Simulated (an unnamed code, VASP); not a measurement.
## Ir (Ir wire along [110], 7 atoms a period): VASP beside the unnamed code

One calculation is typed for both programs; each brings its own data sets. How far apart do they land? Of the first pair: The structure shown is the start of the unnamed-code relaxation below; VASP solves that cell, so the two are compared at the walk's first step.

Program: the unnamed code. Level of theory: plane waves, with VASP 6.6.1 beside it; PBE. Results are calculated unless marked as measured.

**1. The structure**

The cell holds 7 atoms: 7 Ir. Cell: a = 10.670 Å, b = 12.273 Å, c = 2.737 Å, α = 90.0°, β = 90.0°, γ = 90.0°. Vacuum lies along a and b. The structure's axis is c.

**2. The unnamed code: relaxation, PBE**

The unnamed code runs on its PAW soft_1 files.

The two programs are compared at the cell with which this relaxation starts, whose forces are those of its first step.

Contents of input.yaml:

```yaml
crystal:
  lattice:
    - [10.67, 0.0, 0.0]
    - [0.0, 12.273, 0.0]
    - [0.0, 0.0, 2.7365032432]
  atoms:
    - { symbol: Ir, position: [0.5, 0.277030881, 0.0] }
    - { symbol: Ir, position: [0.5, 0.500000264, 0.0] }
    - { symbol: Ir, position: [0.318650422, 0.388515573, 0.5] }
    - { symbol: Ir, position: [0.318650422, 0.611484956, 0.5] }
    - { symbol: Ir, position: [0.681349578, 0.388515573, 0.5] }
    - { symbol: Ir, position: [0.681349578, 0.611484956, 0.5] }
    - { symbol: Ir, position: [0.5, 0.722969648, 0.0] }
kpoints:
  mp_grid: { grid: [1, 1, 30] }
scf:
  occupations: { method: fermi_dirac, width: 0.05 }
hamiltonian:
  xc: pbe
  pseudopotentials: { kind: paw, paw: { folder: soft_1 } }
relax:
  cell: { fix: [a, b, alpha, beta, gamma] }
  max_steps: 45
  f_tol: 0.03
```

Started as:

```
dft run input.yaml --threads 4 --pin off --max-ram 16384MiB --backend cpu --events-out ev --progress --plain --runs-dir out
```

Numbers of over 12 decimals in the logs are rounded to 6 here.

The program printed:

```text
Engine: dft, aarch64-unknown-linux-gnu
Pseudopotentials: kind: paw
Pseudopotential: Ir, paw, valence charge 17, recommended cutoff 420 eV (normal), soft_1/Ir.paw
Functional definition: PBE
  parameter kappa = 0.804
  parameter beta = 0.066725
  exchange = pbe_x(kappa = kappa, mu = beta*pi^2/3)
  correlation = pbe_c(beta = beta)
Crystal: 7 atoms, lattice volume = 358.353 Å³
Basis set: ecut = 420 eV, 7047 PW (Γ), exchange–correlation on 144×180×40 points (8 copies of the dense FFT grid, shifted against one another)
Bands: 72, of which v1, the nominal top of the filled ones, is band 60 counted from 1 (59 counted from 0)
Symmetry: 8 space group operations
Space group: Pmmm (ITA 47), of the structure as read, at distance tolerance 7.1e-5 Å
k-points: 16 of 30
Non-local potential: Ir, projectors of the file, l = 0: 3, l = 1: 2, l = 2: 2, l = 3: 1
PAW form: soft (Blöchl's): semilocal exchange-correlation on the pseudo side does not see the compensation charge
PAW one-centre angular grid: Ir, 590 points (default); XC on 64 Gauss nodes
Initial density: superposition of atomic densities (neutral atoms: chi_scale 0, normalization atom)
Initial wavefunctions: pseudopotential atomic-orbital guess
Functional: x = pbe(κ = 0.804, μ = 0.219515), c = pbe(β = 0.066725)
SCF iter   1: F=—  HF=-83547.464133 eV  |F-HF|=—  |Δ(HF+E_count)|=         —  Δρ=2.95e-2  dr2=7.55e0  ethr=3.10e-3  ⟨swp⟩=8.1  Hψ=4912  notcnv=0  defer=3
preconditioner: auto → LDOS  [metal: Δε(μ)=0.012 eV  Ē_g=5.007 eV  σ=0.050 eV  W_gap=0.06  n_scr=50 (ndim 8)  ℏωp=15.6 eV  f_vac=0.557  D(μ)=19.43/eV (n_scr^D=204)  β→1.0]
SCF iter   2: F=—  HF=-83547.889353 eV  |F-HF|=—  |Δ(HF+E_count)|=   4.25e-1  Δρ=3.23e-2  dr2=1.04e1  ethr=3.10e-3  ⟨swp⟩=3.5  Hψ=3007  notcnv=0  defer=26
SCF iter   3: F=—  HF=-83545.886406 eV  |F-HF|=—  |Δ(HF+E_count)|=    2.00e0  Δρ=6.80e-3  dr2=2.96e-1  ethr=3.10e-3  ⟨swp⟩=2.9  Hψ=2050  notcnv=0  defer=23
SCF iter   4: F=—  HF=-83545.850815 eV  |F-HF|=—  |Δ(HF+E_count)|=   3.56e-2  Δρ=3.26e-3  dr2=3.65e-2  ethr=2.49e-4  ⟨swp⟩=3.6  Hψ=2505  notcnv=0  defer=23
SCF iter   5: F=—  HF=-83545.846799 eV  |F-HF|=—  |Δ(HF+E_count)|=   4.02e-3  Δρ=9.32e-4  dr2=2.76e-3  ethr=3.07e-5  ⟨swp⟩=2.0  Hψ=1759  notcnv=0  defer=24
SCF iter   6: F=—  HF=-83545.847255 eV  |F-HF|=—  |Δ(HF+E_count)|=   4.56e-4  Δρ=3.00e-4  dr2=4.12e-4  ethr=2.32e-6  ⟨swp⟩=2.0  Hψ=1681  notcnv=0  defer=24
SCF iter   7: F=—  HF=-83545.847280 eV  |F-HF|=—  |Δ(HF+E_count)|=   2.50e-5  Δρ=1.45e-4  dr2=1.65e-4  ethr=3.46e-7  ⟨swp⟩=2.0  Hψ=1643  notcnv=0  defer=24
SCF iter   8: F=—  HF=-83545.847270 eV  |F-HF|=—  |Δ(HF+E_count)|=   1.02e-5  Δρ=5.49e-5  dr2=3.24e-5  ethr=1.39e-7  ⟨swp⟩=2.2  Hψ=1353  notcnv=0  defer=24
SCF iter   9: F=—  HF=-83545.847493 eV  |F-HF|=—  |Δ(HF+E_count)|=   2.24e-4  Δρ=2.27e-5  dr2=6.75e-6  ethr=2.73e-8  ⟨swp⟩=1.9  Hψ=1393  notcnv=0  defer=24
SCF iter  10: F=—  HF=-83545.847493 eV  |F-HF|=—  |Δ(HF+E_count)|=   4.92e-7  Δρ=9.46e-6  dr2=9.63e-7  ethr=5.67e-9  ⟨swp⟩=2.1  Hψ=1499  notcnv=0  defer=24
SCF iter  11: F=—  HF=-83545.847493 eV  |F-HF|=—  |Δ(HF+E_count)|=   2.17e-9  Δρ=4.31e-6  dr2=1.67e-7  ethr=8.09e-10  ⟨swp⟩=1.7  Hψ=1313  notcnv=0  defer=24
SCF iter  12: F=-83545.847493 eV  HF=-83545.847493 eV  |F-HF|=3.92e-8  |Δ(HF+E_count)|=   2.51e-8  Δρ=1.73e-6  dr2=4.24e-8  ethr=8.40e-11  ⟨swp⟩=4.4  Hψ=3713  notcnv=0
SCF 1 converged in 12 iterations: F = -83545.847493 eV  dr2 = 4.24e-8
  greatest PAW one-centre occupation: 1.000 electrons in one spin orbital (limit 2), on the Ir atom at site 1 (counted from 0), in its partial waves of l = 0
relax step   1: F+E_penalty+E_count = -83545.84749296 eV  Δ(F+E_penalty+E_count) = +0.000e0 eV  max|allowed force component| = 2.217e0 eV/Å  Δτ_max = 0.0000 Å  P = -6.967 GPa  Ω = 358.353 Å³  fix = [a, b, alpha, beta, gamma]  reactions: a -5.761, b -6.105 GPa  (12 SCF iters, dr2 threshold 1.00e-7 eV, accepted)
[...]
relax step   3: F+E_penalty+E_count = -83546.78497427 eV  Δ(F+E_penalty+E_count) = -3.623e-1 eV  max|allowed force component| = 4.652e-1 eV/Å  Δτ_max = 0.0892 Å  P = -1.123 GPa  Ω = 346.496 Å³  energy of the carried Pulay correction = +1.577e-3 eV  fix = [a, b, alpha, beta, gamma]  reactions: a -1.032, b -1.046 GPa  (9 SCF iters, dr2 threshold 7.00e-7 eV, accepted)
[...]
relax step   4: F+E_penalty+E_count = -83546.80706314 eV  Δ(F+E_penalty+E_count) = -2.209e-2 eV  max|allowed force component| = 7.924e-2 eV/Å  Δτ_max = 0.0195 Å  P = -0.136 GPa  Ω = 345.478 Å³  energy of the carried Pulay correction = +1.717e-3 eV  fix = [a, b, alpha, beta, gamma]  reactions: a -0.156, b -0.080 GPa  (7 SCF iters, dr2 threshold 7.00e-7 eV, accepted)
[...]
relax step   5: F+E_penalty+E_count = -83546.80784190 eV  Δ(F+E_penalty+E_count) = -7.788e-4 eV  max|allowed force component| = 9.957e-3 eV/Å  Δτ_max = 0.0044 Å  P = +0.014 GPa  Ω = 345.371 Å³  energy of the carried Pulay correction = +1.732e-3 eV  fix = [a, b, alpha, beta, gamma]  reactions: a +0.001, b +0.045 GPa  (6 SCF iters, dr2 threshold 3.92e-7 eV, accepted)
[...]
relax step   6: F+E_penalty+E_count = -83546.80562313 eV  Δ(F+E_penalty+E_count) = +2.219e-3 eV  max|allowed force component| = 1.031e-2 eV/Å  Δτ_max = 0.0000 Å  P = +0.020 GPa  Ω = 345.371 Å³  fix = [a, b, alpha, beta, gamma]  reactions: a +0.007, b +0.049 GPa  stress off target by 3.39e-3 GPa on what of the cell is left free  SCF on the basis re-selected at this cell (its energy is not comparable with the rows above)  (8 SCF iters)
basis re-selected at this cell: Δ(F+E_penalty+E_count) = +2.219e-3 eV, ΔP = +0.006 GPa vs the last step (what re-selecting the basis moved, of the pressure what is left beyond the Pulay correction that the steps carried, after the strain that the cell walked since its last selection, with what the two solves' SCF thresholds leave and, on support functions, any second-order correction that the steps lacked; it is no measure of the basis error at this ecutwfc). The dense FFT grid was sized anew with the basis: this SCF ran on 72×90×18 points, the steps before it on 72×90×20, so part of this shift can come from that change (see relax.cell in the input reference). [rest of the remark cut]
SCF converged after 8 iterations
Free energy (F): -83546.805623 eV
Harris-Foulkes:  -83546.805623 eV  (|F-HF|=0.00e0)
Internal energy: -83546.673319 eV  (E = F + TS)
E sigma→0 (E₀):  -83546.739471 eV
Entropy (-TS):   -0.132304 eV (-18.901 meV/atom)
Fermi energy:    3.699502 eV
--- Per-component energies (eV) ---
  E_band       = -3135.339658
  E_kinetic    = 3773.792458
  E_local      = -58921.295460  (includes V_loc(G=0)·N_el)
  E_nonlocal   = 1336.406461
  E_hartree    = 27212.117955
  E_xc         = -1599.980296
  E_vxc        = -1780.302311  (∫ρ·V_xc dr)
  E_paw        = -64858.798346  (= ΣΔE_a)
  E_vpaw       = -1968.179013  (= ΣTr[D̂ρ^β])
  E_aug_tail   = 0.002472  (compensation charges beyond the density's cutoff)
  E_ewald      = 9511.081436
  E_smearing   = -0.132304  (= −TS)
  E_closure    = 0.000000  (closes the sum)
  Σ components = -83546.805623   (vs F -83546.805623, Δ=0.00e0)
--- Forces (eV/Å), atoms counted from 1 ---
  atom   1  Ir     0.00000000    -0.01031480     0.00000000
  atom   2  Ir     0.00000000     0.00000000     0.00000000
  atom   3  Ir     0.00920647     0.00794929     0.00000000
  atom   4  Ir     0.00920647    -0.00794929     0.00000000
  atom   5  Ir    -0.00920647     0.00794929     0.00000000
  atom   6  Ir    -0.00920647    -0.00794929     0.00000000
  atom   7  Ir     0.00000000     0.01031480     0.00000000
  max |Σ_I F_I| component: 1.73e-18 eV/Å
--- Stress (GPa, compression-positive) ---
        0.007497       0.000000       0.000000
        0.000000       0.049162       0.000000
        0.000000       0.000000       0.003393
  P = ⅓ Tr σ = 0.0200 GPa (0.200 kbar)
--- Relaxed structure (5 steps of the walk, 5 accepted, 1 SCFs on fresh bases) ---
  F+E_penalty+E_count = -83546.80562313 eV   max|allowed force component| = 1.031e-2 eV/Å   (the final SCF, on the basis selected at the relaxed cell)
  cell:  # Å, volume = 345.3709 Å³
    - [10.67, 0.0, 0.0]
    - [0.0, 12.273, 0.0]
    - [0.0, 0.0, 2.637367]
  atoms:
    - { symbol: Ir, position: [0.5, 0.287640, 0.0] }
    - { symbol: Ir, position: [0.5, 0.5, 0.0] }
    - { symbol: Ir, position: [0.324594, 0.390036, 0.5] }
    - { symbol: Ir, position: [0.324594, 0.609964, 0.5] }
    - { symbol: Ir, position: [0.675406, 0.390036, 0.5] }
    - { symbol: Ir, position: [0.675406, 0.609964, 0.5] }
    - { symbol: Ir, position: [0.5, 0.712360, 0.0] }
```

Wall time 38 s (4 threads of Arm Neoverse V1, shared host); peak memory 0.96 GiB.

In the SCF lines HF is the Harris–Foulkes energy and dr2 the Hartree energy of the density residual, in eV; the loop may stop once dr2 is under the threshold and the program's other checks hold. Hψ counts applications of the Hamiltonian.

**3. VASP: single point, PBE, start cell, pair 1**

The same cell, functional, mesh and smearing now go to VASP, with its own data sets.

Lines of VASP's logs that name or quote its potential files are left out.

Contents of INCAR:

```
SYSTEM = Ir
PREC = Accurate
ENCUT = 400
EDIFF = 1E-06
NELM = 120
ISMEAR = -1
SIGMA = 0.05
LREAL = .FALSE.
ALGO = Normal
GGA = PE
NBANDS = 39
LASPH = .TRUE.
LORBIT = 11
LWAVE = .FALSE.
LCHARG = .FALSE.
ISIF = 2
GGA_COMPAT = .FALSE.
KPAR = 2
```

Contents of POSCAR:

```
Ir
1.0
   10.6700000000      0.0000000000      0.0000000000
    0.0000000000     12.2730000000      0.0000000000
    0.0000000000      0.0000000000      2.7365030000
Ir
7
Direct
    0.5000000000      0.2770306364      0.0000000000
    0.5000000000      0.5000000000      0.0000000000
    0.3186504217      0.3885152774      0.5000001827
    0.3186504217      0.6114847226      0.5000001827
    0.6813495783      0.3885152774      0.5000001827
    0.6813495783      0.6114847226      0.5000001827
    0.5000000000      0.7229693636      0.0000000000
```

Contents of KPOINTS:

```
Automatic mesh
0
Gamma
1 1 30
0 0 0
```

Potentials, in the order of the species: Ir (PBE family, release 64).

Started as:

```
mpirun -np 2 vasp_std
```

The program printed:

```text
[banner, memory and clock lines left out]
running    2 mpi-ranks, on    1 nodes
 distrk:  each k-point on    1 cores,    2 groups
 distr:  one band on    1 cores,    1 groups

 POSCAR found type information on POSCAR Ir
 POSCAR found :  1 types and       7 ions
 LDA part: xc-table for (Slater+PW92), standard interpolation
 POSCAR, INCAR and KPOINTS ok, starting setup
 FFT: planning ... GRIDC
 FFT: planning ... GRID_SOFT
 FFT: planning ... GRID
 WAVECAR not read
 entering main loop
       N       E                     dE             d eps       ncg     rms          rms(c)
DAV:   1     0.454161782032E+03    0.45416E+03   -0.20744E+04  1248   0.107E+03
DAV:   2     0.559777011874E+01   -0.44856E+03   -0.41218E+03  1339   0.352E+02
DAV:   3    -0.492302540809E+02   -0.54828E+02   -0.50002E+02  1721   0.101E+02
DAV:   4    -0.534283491789E+02   -0.41981E+01   -0.38867E+01  1799   0.289E+01
DAV:   5    -0.536442732376E+02   -0.21592E+00   -0.20658E+00  1824   0.500E+00    0.256E+01
DAV:   6    -0.510861537503E+02    0.25581E+01   -0.14914E+01  1907   0.253E+01    0.172E+01
DAV:   7    -0.552331776042E+02   -0.41470E+01   -0.34610E+01  2077   0.449E+01    0.185E+01
DAV:   8    -0.502818856816E+02    0.49513E+01   -0.20230E+01  2099   0.298E+01    0.453E+00
DAV:   9    -0.508235968315E+02   -0.54171E+00   -0.51065E+00  2101   0.177E+01    0.939E+00
DAV:  10    -0.500785653314E+02    0.74503E+00   -0.19840E+00  2158   0.122E+01    0.280E+00
DAV:  11    -0.500790959930E+02   -0.53066E-03   -0.14317E-01  1834   0.217E+00    0.167E+00
DAV:  12    -0.500750338937E+02    0.40621E-02   -0.49792E-02  2002   0.186E+00    0.803E-01
DAV:  13    -0.500697968938E+02    0.52370E-02   -0.15946E-02  2152   0.101E+00    0.299E-01
DAV:  14    -0.500696400097E+02    0.15688E-03   -0.12137E-03  1393   0.247E-01    0.831E-02
DAV:  15    -0.500696073787E+02    0.32631E-04   -0.10902E-04  1986   0.505E-02    0.371E-02
DAV:  16    -0.500695774532E+02    0.29925E-04   -0.12735E-04  1639   0.626E-02    0.425E-02
DAV:  17    -0.500696000570E+02   -0.22604E-04   -0.29001E-05  1668   0.366E-02    0.135E-02
DAV:  18    -0.500696331552E+02   -0.33098E-04   -0.10478E-05  1506   0.131E-02    0.774E-03
DAV:  19    -0.500696553112E+02   -0.22156E-04   -0.62746E-06  1214   0.139E-02    0.466E-03
DAV:  20    -0.500696673825E+02   -0.12071E-04   -0.11154E-06   865   0.739E-03    0.319E-03
DAV:  21    -0.500696810671E+02   -0.13685E-04   -0.16655E-06   885   0.499E-03    0.389E-03
DAV:  22    -0.500696835741E+02   -0.25070E-05   -0.43988E-07   785   0.316E-03    0.842E-04
DAV:  23    -0.500696839131E+02   -0.33901E-06   -0.12563E-07   687   0.154E-03
   1 F= -.50069684E+02 E0= -.49985369E+02  d E =-.168629E+00
```

(Part 1 of 2 ends here.)

[Lines on the potential files, build, host, timing and source positions are cut from VASP's logs without a mark.]

[Logs are printed without paths, hosts, clocks, repeated set-up lines and the standing remarks that a program may print on its own settings, such as how far it seeks lower states.]

[Hosts, paths, dates, database ids (printed as entryN), source tags and the programs' standing remarks are cut or masked in the printed files.]

[VASP runs that did not converge can be left out without a line of their own.]
